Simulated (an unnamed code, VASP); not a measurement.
# Cu36H (H/Cu(100)) in two plane-wave programs, part 2 of 2

Wanted: the spread between two codes on one cell, functional and k mesh. Of the first pair: The structure shown is the start of the unnamed-code relaxation below; VASP solves that cell, so the two are compared at the walk's first step.

VASP 6.6.1 and the unnamed code.

So far. Step 4 (Comparison): The forces differ by 12 meV/Å r.m.s., which is 16.0 % of the r.m.s. force of 0.073 eV/Å (both taken over all components). Where the cell holds vacuum, a pressure given here is an average over it and none of the material. Step 5 (unnamed code: relaxation, PBE): This is the run of step 2 again, met here at its other cell.

**6. VASP: single point, PBE, relaxed atoms in a fixed cell, pair 2**

Level of this step: PBE; plane waves and PAW (Cu, H) (VASP).

The same cell, functional, mesh and smearing now go to VASP, with its own data sets.

File INCAR:

```
SYSTEM = Cu36H
PREC = Accurate
ENCUT = 520
EDIFF = 1E-06
NELM = 120
ISMEAR = -1
SIGMA = 0.1
LREAL = Auto
ALGO = Normal
GGA = PE
NBANDS = 232
LASPH = .TRUE.
LORBIT = 11
LWAVE = .FALSE.
LCHARG = .FALSE.
ISIF = 2
LDIPOL = .TRUE.
IDIPOL = 3
DIPOL = 0.5 0.5 0.492
LVHAR = .TRUE.
GGA_COMPAT = .FALSE.
NELMDL = -8
KPAR = 4
```

File POSCAR:

```
Cu36H
1.0
    7.6579664403      0.0000000000      0.0000000000
    0.0000000000      7.6579664403      0.0000000000
    0.0000000000      0.0000000000     24.0156622975
Cu H
36 1
Direct
    0.1666666667      0.1666666667      0.3747554362
    0.0000000001      0.0000000001      0.4499147209
    0.1666666667      0.1666666667      0.5238365802
    0.0017769739      0.0017769739      0.6017343724
    0.1666666667      0.5000000000      0.3747554362
    0.0000000001      0.3333333334      0.4499147209
    0.1666666667      0.4998717252      0.5261385126
    0.0017769739      0.3315563596      0.6017343724
    0.1666666667      0.8333333334      0.3747554362
    0.0000000001      0.6666666667      0.4499147209
    0.1666666667      0.8334616082      0.5261385126
    0.0003926159      0.6666666667      0.5999902838
    0.5000000000      0.1666666667      0.3747554362
    0.3333333334      0.0000000001      0.4499147209
    0.4998717252      0.1666666667      0.5261385126
    0.3315563596      0.0017769739      0.6017343724
    0.5000000000      0.5000000000      0.3747554362
    0.3333333334      0.3333333334      0.4499147209
    0.4986118618      0.4986118618      0.5269576571
    0.3315563596      0.3315563596      0.6017343724
    0.5000000000      0.8333333334      0.3747554362
    0.3333333334      0.6666666667      0.4499147209
    0.4986118618      0.8347214717      0.5269576571
    0.3329407176      0.6666666667      0.5999902838
    0.8333333334      0.1666666667      0.3747554362
    0.6666666667      0.0000000001      0.4499147209
    0.8334616082      0.1666666667      0.5261385126
    0.6666666667      0.0003926159      0.5999902838
    0.8333333334      0.5000000000      0.3747554362
    0.6666666667      0.3333333334      0.4499147209
    0.8347214717      0.4986118618      0.5269576571
    0.6666666667      0.3329407176      0.5999902838
    0.8333333334      0.8333333334      0.3747554362
    0.6666666667      0.6666666667      0.4499147209
    0.8347214717      0.8347214717      0.5269576571
    0.6666666667      0.6666666667      0.6003141511
    0.1666666667      0.1666666667      0.6266671969
```

File KPOINTS:

```
Automatic mesh
0
Gamma
4 4 1
0 0 0
```

Potentials, in the order of the species: Cu and H (PBE family, release 64).

On the command line:

```sh
mpirun -np 4 vasp_std
```

Log:

```text
[... set-up lines as in an earlier step ...]
 entering main loop
       N       E                     dE             d eps       ncg     rms          rms(c)
DAV:   1     0.368308805206E+04    0.36831E+04   -0.16541E+05  2784   0.199E+03
DAV:   2     0.324497506288E+03   -0.33586E+04   -0.32605E+04  2784   0.449E+02
DAV:   3    -0.125589760452E+03   -0.45009E+03   -0.42043E+03  2880   0.218E+02
DAV:   4    -0.154691554766E+03   -0.29102E+02   -0.27906E+02  3088   0.719E+01
[...]
DAV:  36    -0.127245297192E+03   -0.36789E-05   -0.10393E-07  1680   0.223E-03    0.279E-04
DAV:  37    -0.127245298797E+03   -0.16049E-05   -0.41390E-08  1688   0.134E-03    0.189E-04
DAV:  38    -0.127245299514E+03   -0.71710E-06   -0.23711E-08  1648   0.906E-04
   1 F= -.12724530E+03 E0= -.12704376E+03  d E =-.403083E+00
```

Hardware: 4 MPI ranks of AMD EPYC 7R43 (Zen 3), shared host.

Parts of OUTCAR (step 6):

```text
  Total       -8.5169630     -8.5169630     -0.7174316      0.0000000      0.0000000      0.0000000
  in kB       -9.6888863     -9.6888863     -0.8161493      0.0000000      0.0000000      0.0000000
  external PRESSURE =      -6.7313073 kB  Pullay stress =       0.0000000 kB

 POSITION                                       TOTAL-FORCE (eV/Angst)
 -----------------------------------------------------------------------------------
      1.27633      1.27633      9.00000        -0.000000     -0.000000      0.069507
      0.00000      0.00000     10.80500        -0.047717     -0.047717     -0.131759
      1.27633      1.27633     12.58028        -0.000000     -0.000000      0.003500
      0.01361      0.01361     14.45105        -0.002548     -0.002548      0.022150
      1.27633      3.82898      9.00000        -0.000000      0.001879      0.086479
      0.00000      2.55266     10.80500        -0.047717      0.047717     -0.131759
      1.27633      3.82800     12.63556        -0.000000     -0.003394     -0.002675
      0.01361      2.53905     14.45105        -0.002548      0.002548      0.022150
      1.27633      6.38164      9.00000        -0.000000     -0.001879      0.086479
      0.00000      5.10531     10.80500        -0.033083     -0.000000     -0.115100
      1.27633      6.38262     12.63556        -0.000000      0.003394     -0.002675
      0.00301      5.10531     14.40916        -0.001886     -0.000000      0.029014
      3.82898      1.27633      9.00000         0.001879     -0.000000      0.086479
      2.55266      0.00000     10.80500         0.047717     -0.047717     -0.131759
[...]
-----------------------------------------------------------------------------------
    total drift:                               -0.000001     -0.000001      0.020882

  FREE ENERGIE OF THE ION-ELECTRON SYSTEM (eV)
  ---------------------------------------------------
  free  energy   TOTEN  =      -127.2452995145 eV

  energy  without entropy=     -126.8422169943  energy(sigma->0) =     -127.04375825

[... 2 parts as in an earlier step ...]

[... 1 further part left out ...]
[key lines of the parts left out:]
E-fermi :  -0.8350
```

**7. Differences**

What differs besides the data sets and the points named for the pairs above, as far as they apply: the data sets hold 685 valence electrons in the unnamed code (on its PAW soft_1 files) and 397 in VASP. Total energies have different zeros and are not compared.

Both answers:

```csv
quantity,unnamed code,VASP,difference
"work function, lower of the two faces (eV)",4.58,4.56,+0.02
"work function, higher of the two faces (eV)",4.58,4.56,+0.02
```

Forces on 10 of the 37 atoms, those with the largest forces and the largest differences (eV/Å; atoms numbered as in POSCAR):

```csv
atom,"unnamed code x, y, z","VASP x, y, z"
Cu2,"-0.048, -0.048, -0.135","-0.048, -0.048, -0.132"
Cu5,"0.000, 0.002, 0.117","0.000, 0.002, 0.086"
Cu6,"-0.048, 0.048, -0.135","-0.048, 0.048, -0.132"
Cu9,"0.000, -0.002, 0.117","0.000, -0.002, 0.086"
Cu10,"-0.032, 0.000, -0.118","-0.033, 0.000, -0.115"
Cu14,"0.048, -0.048, -0.135","0.048, -0.048, -0.132"
Cu18,"0.048, 0.048, -0.135","0.048, 0.048, -0.132"
Cu25,"-0.002, 0.000, 0.117","-0.002, 0.000, 0.086"
Cu26,"0.000, -0.032, -0.118","0.000, -0.033, -0.115"
Cu30,"0.000, 0.032, -0.118","0.000, 0.033, -0.115"
```

The forces differ by 12 meV/Å r.m.s., which is 27.1 % of the r.m.s. force of 0.044 eV/Å (both taken over all components). Where the cell holds vacuum, a pressure given here is an average over it and none of the material.

**8. Summary of results**

| Property | Result |
| --- | --- |
| r.m.s. force difference (single point, PBE, start cell, pair 1) | 12 meV/Å |
| r.m.s. force difference (single point, PBE, relaxed atoms in a fixed cell, pair 2) | 12 meV/Å |

In words: The r.m.s. force difference is 12 meV/Å (single point, PBE, relaxed atoms in a fixed cell, pair 2), at about the 12 meV/Å picked in this series as the mark of a large difference. The data sets hold unlike numbers of valence electrons (685 in the unnamed code and 397 in VASP), so part of the differences may come from the potentials. How closely two codes agree says nothing of how well the functional describes the real material.

[Lines on the potential files, build, host, timing and source positions are cut from VASP's logs without a mark.]

[Logs are printed without paths, hosts, clocks, repeated set-up lines and the standing remarks that a program may print on its own settings, such as how far it seeks lower states.]

[Hosts, paths, dates, database ids (printed as entryN), source tags and the programs' standing remarks are cut or masked in the printed files.]

[VASP runs that did not converge can be left out without a line of their own.]
